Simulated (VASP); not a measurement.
Output of a VASP run:

OUTCAR:
```
 ion  position               nearest neighbor table
   1  0.000  0.000  0.338-   2 3.56   2 3.56   2 3.56
   2  0.667  0.333  0.446-   1 3.56   3 3.56   3 3.56   1 3.56   1 3.56   3 3.56
   3  0.333  0.667  0.554-   4 3.56   2 3.56   2 3.56   4 3.56   4 3.56   2 3.56
   4  0.000  0.000  0.662-   3 3.56   3 3.56   3 3.56
  LATTYP: Found a hexagonal cell.
 ALAT       =     3.5561336420
 C/A-ratio  =     7.5514809386
 Subroutine PRICEL returns:
 Original cell was already a primitive cell.
 Subroutine GETGRP returns: Found 12 space group operations
The static configuration has the point symmetry D_3d.
The dynamic configuration has the point symmetry D_3d.
 Subroutine INISYM returns: Found 12 space group operations
 Subroutine IBZKPT returns following result:
 Found     12 irreducible k-points:

 Following reciprocal coordinates:
            Coordinates               Weight
  0.000000  0.000000  0.000000      1.000000
  0.111111  0.000000  0.000000      6.000000
  0.222222  0.000000  0.000000      6.000000
  0.333333  0.000000  0.000000      6.000000
  0.444444  0.000000  0.000000      6.000000
  0.111111  0.111111  0.000000      6.000000
  0.222222  0.111111  0.000000     12.000000
  0.333333  0.111111  0.000000     12.000000
  0.444444  0.111111  0.000000      6.000000
  0.222222  0.222222  0.000000      6.000000
  0.333333  0.222222  0.000000     12.000000
  0.333333  0.333333  0.000000      2.000000
   k-points           NKPTS =     12   k-points in BZ     NKDIM =     12   number of bands    NBANDS=     33
   number of dos      NEDOS =    301   number of ions     NIONS =      4
   total plane-waves  NPLWV =  45360
   dimension x,y,z NGX =    18 NGY =   18 NGZ =  140
   dimension x,y,z NGXF=    36 NGYF=   36 NGZF=  280
   ions per type =               4
   PREC   = normal    normal or accurate (medium, high low for compatibility)
   ISTART =      0    job   : 0-new  1-cont  2-samecut
   ICHARG =      2    charge: 1-file 2-atom 10-const
   ISPIN  =      1    spin polarized calculation?
   LNONCOLLINEAR =      F non collinear calculations
   LSORBIT =      F    spin-orbit coupling
   INIWAV =      1    electr: 0-lowe 1-rand  2-diag
   ENCUT  =  400.0 eV  29.40 Ry    5.42 a.u.   5.80  5.80 43.79*2*pi/ulx,y,z
   NELM   =    100;   NELMIN=  4; NELMDL= -5     # of ELM steps
   EDIFF  = 0.1E-04   stopping-criterion for ELM
   LREAL  =      F    real-space projection
   NLSPLINE    = F    spline interpolate recip. space projectors
   LMAXMIX     =    4 max onsite mixed and CHGCAR
   VOSKOWN=      0    Vosko Wilk Nusair interpolation
   EDIFFG = -.3E-01   stopping-criterion for IOM
   NSW    =     50    number of steps for IOM
   NBLOCK =      1;   KBLOCK =     50    inner block; outer block
   IBRION =      2    ionic relax: 0-MD 1-quasi-New 2-CG
   NFREE  =      1    steps in history (QN), initial steepest desc. (CG)
   ISIF   =      2    stress and relaxation
   ISYM   =      2    0-nonsym 1-usesym 2-fastsym
   TEIN   =    0.0    initial temperature
   TEBEG  =    0.0;   TEEND  =   0.0 temperature during run
   SMASS  =  -3.00    Nose mass-parameter (am)
   PSTRESS=    0.0 pullay stress
   NELECT =      56.0000    total number of electrons
   EFERMI =   0.00;   METHOD = LEGACY
   ISMEAR =     1;   SIGMA  =   0.10  broadening in eV -4-tet -1-fermi 0-gaus
   IALGO  =     38    algorithm
   LDIAG  =      T    sub-space diagonalisation (order eigenvalues)
   IMIX   =      4    mixing-type and parameters
     AMIX     =   0.40;   BMIX     =  1.00
     AMIX_MAG =   1.60;   BMIX_MAG =  1.00
     AMIN     =   0.10
   GGA     = PE    functional components
   VOSKOWN =     0    Vosko Wilk Nusair interpolation
   LHFCALC =     F    Hartree Fock is set to
   LHFONE  =     F    Hartree Fock one center treatment
   AEXX    =    0.0000 exact exchange contribution
   IVDW    =     0    specifies the selected vdW correction
   LEPSILON=     F    determine dielectric tensor
   LRPA    =     F    only Hartree local field effects (RPA)
  energy-cutoff  :      400.00
...
```

**OSZICAR**
```
...
DAV:   1    -0.138999152340E+02   -0.12911E-02   -0.40391E+00   836   0.100E+01    0.194E-01
DAV:   2    -0.139097935979E+02   -0.98784E-02   -0.10811E-01  1221   0.335E+00    0.100E-01
DAV:   3    -0.139096784225E+02    0.11518E-03   -0.13517E-03  1125   0.605E-01    0.661E-02
DAV:   4    -0.139096236445E+02    0.54778E-04   -0.25070E-04   972   0.202E-01    0.402E-02
DAV:   5    -0.139096086638E+02    0.14981E-04   -0.82892E-05   890   0.146E-01    0.199E-02
DAV:   6    -0.139096161534E+02   -0.74896E-05   -0.50704E-05   727   0.891E-02
   2 F= -.13909616E+02 E0= -.13908348E+02  d E =-.109845E-01
       N       E                     dE             d eps       ncg     rms          rms(c)
DAV:   1    -0.137963213456E+02    0.11329E+00   -0.36191E+01   835   0.313E+01    0.634E-01
DAV:   2    -0.139344620487E+02   -0.13814E+00   -0.14491E+00  1202   0.999E+00    0.290E-01
DAV:   3    -0.139339006418E+02    0.56141E-03   -0.13145E-02  1244   0.162E+00    0.195E-01
DAV:   4    -0.139335297367E+02    0.37091E-03   -0.18421E-03   942   0.559E-01    0.123E-01
DAV:   5    -0.139334491554E+02    0.80581E-04   -0.35723E-04  1035   0.309E-01    0.784E-02
DAV:   6    -0.139334663142E+02   -0.17159E-04   -0.40458E-04   902   0.249E-01    0.103E-02
DAV:   7    -0.139334699639E+02   -0.36497E-05   -0.26949E-05   621   0.107E-01
   3 F= -.13933470E+02 E0= -.13933392E+02  d E =-.348383E-01
       N       E                     dE             d eps       ncg     rms          rms(c)
DAV:   1    -0.134490943124E+02    0.48437E+00   -0.15001E+02   940   0.701E+01    0.951E-01
DAV:   2    -0.139201804984E+02   -0.47109E+00   -0.48367E+00  1126   0.161E+01    0.349E-01
DAV:   3    -0.139234075191E+02   -0.32270E-02   -0.65311E-02  1251   0.353E+00    0.249E-01
DAV:   4    -0.139233450079E+02    0.62511E-04   -0.49614E-03  1061   0.879E-01    0.183E-01
DAV:   5    -0.139233405593E+02    0.44485E-05   -0.17087E-03   921   0.673E-01    0.747E-02
DAV:   6    -0.139234719369E+02   -0.13138E-03   -0.64212E-04   907   0.312E-01    0.184E-02
DAV:   7    -0.139234707475E+02    0.11893E-05   -0.32940E-05   602   0.727E-02
   4 F= -.13923471E+02 E0= -.13921473E+02  d E =-.248390E-01
       N       E                     dE             d eps       ncg     rms          rms(c)
DAV:   1    -0.137253208192E+02    0.19815E+00   -0.53839E+01   826   0.390E+01    0.756E-01
DAV:   2    -0.139367844528E+02   -0.21146E+00   -0.22352E+00  1125   0.115E+01    0.354E-01
DAV:   3    -0.139373891178E+02   -0.60467E-03   -0.24245E-02  1200   0.170E+00    0.241E-01
DAV:   4    -0.139371049605E+02    0.28416E-03   -0.17409E-03   962   0.727E-01    0.144E-01
DAV:   5    -0.139371468355E+02   -0.41875E-04   -0.11772E-03   942   0.431E-01    0.479E-02
DAV:   6    -0.139372047996E+02   -0.57964E-04   -0.84879E-05   839   0.168E-01    0.106E-02
DAV:   7    -0.139372096706E+02   -0.48709E-05   -0.30812E-05   613   0.798E-02
   5 F= -.13937210E+02 E0= -.13937330E+02  d E =-.385780E-01
       N       E                     dE             d eps       ncg     rms          rms(c)
DAV:   1    -0.139369857909E+02    0.21901E-03   -0.30051E-01   826   0.272E+00    0.314E-02
DAV:   2    -0.139374609008E+02   -0.47511E-03   -0.49686E-03  1201   0.646E-01    0.131E-02
DAV:   3    -0.139374667137E+02   -0.58129E-05   -0.86824E-05  1043   0.153E-01    0.865E-03
DAV:   4    -0.139374670423E+02   -0.32863E-06   -0.67054E-06   464   0.222E-02
   6 F= -.13937467E+02 E0= -.13937677E+02  d E =-.388353E-01
```

OUTCAR:
```
------------------------ aborting loop because EDIFF is reached ----------------------------------------
  FORCE on cell =-STRESS in cart. coord.  units (eV):
  Direction    XX          YY          ZZ          XY          YZ          ZX
  --------------------------------------------------------------------------------------
  Total       -1.0481164     -1.0481165     -0.2844428     -0.0000002      0.0000000      0.0000000
  in kB       -5.7098292     -5.7098295     -1.5495605     -0.0000009      0.0000000      0.0000000
  external PRESSURE =      -4.3230731 kB  Pullay stress =       0.0000000 kB
  volume of cell :      294.10
      direct lattice vectors                 reciprocal lattice vectors
     3.556133642  0.000000000  0.000000000     0.281204280  0.162353317  0.000000000
    -1.778066313  3.079702142  0.000000000     0.000000000  0.324706726  0.000000000
     0.000000000  0.000000000 26.854075412     0.000000000  0.000000000  0.037238296
 POSITION                                       TOTAL-FORCE (eV/Angst)
 -----------------------------------------------------------------------------------
      0.00000      0.00000      9.13290        -0.000000      0.000000      0.016390
      1.77807      1.02657     11.89463         0.000000     -0.000000      0.029570
     -0.00000      2.05314     14.95945        -0.000000      0.000000     -0.029570
      0.00000      0.00000     17.72118        -0.000000     -0.000000     -0.016390
 -----------------------------------------------------------------------------------
    total drift:                                0.000000      0.000000     -0.000000
  FREE ENERGIE OF THE ION-ELECTRON SYSTEM (eV)
  ---------------------------------------------------
  free  energy   TOTEN  =       -13.9374670423 eV

  energy  without entropy=      -13.9380959048  energy(sigma->0) =      -13.93767666

 reached required accuracy - stopping structural energy minimisation
```
(Selected blocks of OUTCAR.)

POSCAR:
```
Pb(111) slab
1
    3.5561336420    -0.0000000000    -0.0000000000
   -1.7780663130     3.0797021425     0.0000000000
    0.0000000000     0.0000000000    26.8540754125
Pb
4
Direct
  0.0000000000   0.0000000000   0.3378140000
  0.6666670000   0.3333330000   0.4459380000
  0.3333330000   0.6666670000   0.5540620000
  0.0000000000   0.0000000000   0.6621860000
```

Reconstruct the remaining input files.

This is not unique; one that fits is the input of the run itself, PBE GGA, plane waves, VASP's PBE PAW potentials (set 64).

File KPOINTS:
```
Automatic
0
G
 9 9 1
```

### INCAR
```
SYSTEM = Pb(111) slab
PREC = Normal; ENCUT = 400; LREAL = F
LASPH = T
EDIFF = 1E-5; NELM = 100; NELMIN = 4
ALGO = Normal; LMAXMIX = 4
ISMEAR = 1; SIGMA = 0.1
GGA = PE
IBRION = 2; NSW = 50; ISIF = 2
EDIFFG = -0.03
LWAVE = T; LCHARG = F
DIPOL = 0.5 0.5 0.5
LDIPOL = T; IDIPOL = 3
```

POTCAR, in this order: Pb_d (PBE.64 set). Program: vasp_std.

The cell is a thin slab with vacuum, built from Pb (fcc): (111) face.
